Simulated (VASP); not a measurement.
Set up this calculation in VASP 6.6.1, as the native input.

| Quantity | Value |
| --- | --- |
| Task | single point |
| Functional | PBEsol |
| Potentials or basis | VASP PAW PBE potentials, release 64 (Y_sv, Mg) |
| Cutoff | 520 eV |
| k mesh | 6 × 6 × 6 |
| Occupations | fermi-dirac, width 0.05 eV |
| Spin | no spin polarisation |
| Dipole correction | no |
| Further INCAR settings | ALGO = Normal; EDIFF = 1e-06; NBANDS = 16 |

The structure of YMg3 lies in POSCAR:

```
YMg3
1.0
    4.6102936391      0.0000000000      0.0000000000
    0.0000000000      4.6102936391      0.0000000000
    0.0000000000      0.0000000000      4.6102936391
Y Mg
1 3
Direct
    0.0000000000      0.0000000000      0.0000000000
    0.0000000000      0.5000000000      0.5000000000
    0.5000000000      0.0000000000      0.5000000000
    0.5000000000      0.5000000000      0.0000000000
```

The cell was built by a generator and needn't be a form met in nature.

One way to write it, as run:

INCAR

```
SYSTEM = YMg3
  ALGO = Normal
  EDIFF = 1E-6
  ENCUT = 520
  GGA = PS
  ISIF = 2
  ISMEAR = -1
  LASPH = .True.
  LCHARG = .False.
  LREAL = .False.
  LWAVE = .False.
  NBANDS = 16
  NELM = 100
  PREC = Accurate
  SIGMA = 0.05
```

KPOINTS

```
k-points
0
Gamma
  6 6 6
  0 0 0
```

Potentials or basis: VASP PAW PBE potentials, release 64 (Y_sv, Mg).

The run is started by

```bash
$ cat potpaw_PBE.64/Y_sv/POTCAR potpaw_PBE.64/Mg/POTCAR > POTCAR
$ mpirun -np 1 vasp_std > vasp.out
```

Results of the run:

- Pressure: 0.4 GPa
- Band gap on the k mesh: none (metal or under the smearing width)

Caveat: the PAW data sets were made with another functional, which shifts forces and pressure a little.

It took 16 s on 1 thread of Intel(R) Xeon(R) 6975P-C (Granite Rapids), with other jobs on the host, peak memory 0.22 GiB.
